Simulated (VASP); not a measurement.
Collinear spin orders of VO$_{2}$ (space group P4_2/mnm), each at the geometry relaxed in the ferromagnetic state (one order's cell is shown).

Given:

```yaml
crystal:
  lattice:
    - [4.50767, 0.00000, 0.00000]
    - [0.00000, 4.50767, 0.00000]
    - [0.00000, 0.00000, 3.03811]
  atoms:
    - { symbol: V, position: [0.00000, 0.00000, 0.00000] }
    - { symbol: V, position: [0.50000, 0.50000, 0.50000] }
    - { symbol: O, position: [0.29953, 0.29953, 0.00000] }
    - { symbol: O, position: [0.70047, 0.70047, 0.00000] }
    - { symbol: O, position: [0.20047, 0.79953, 0.50000] }
    - { symbol: O, position: [0.79953, 0.20047, 0.50000] }
```

The numbers are results of PBE GGA + U (Dudarev), VASP's PBE PAW potentials (set 64) (plane waves; VASP 6.6.1), not measurements. Run with 520 eV cut-off, 8×8×10 Γ-centred mesh, Gaussian smearing of 0.050 eV, potentials V_sv O, U − J: V 3.25 eV.

The run has a spin-polarised start.

Question: Which of these orders lies lowest, and by how much: moments of sites 2 reversed; ferromagnetic?

Answer: The order «ferromagnetic» lies lowest, by 5.4 meV/atom.
```json
[
 {"order": "moments of sites 2 reversed", "energy over the lowest (meV/atom)": "5.4", "largest site moment (μB)": "1.01"},
 {"order": "ferromagnetic", "energy over the lowest (meV/atom)": "0.0", "largest site moment (μB)": "1.08"}
]
```

The structure comes from a computed database's VO2 entry (P4_2/mnm); how it stands against other phases isn't given here. It was relaxed first.
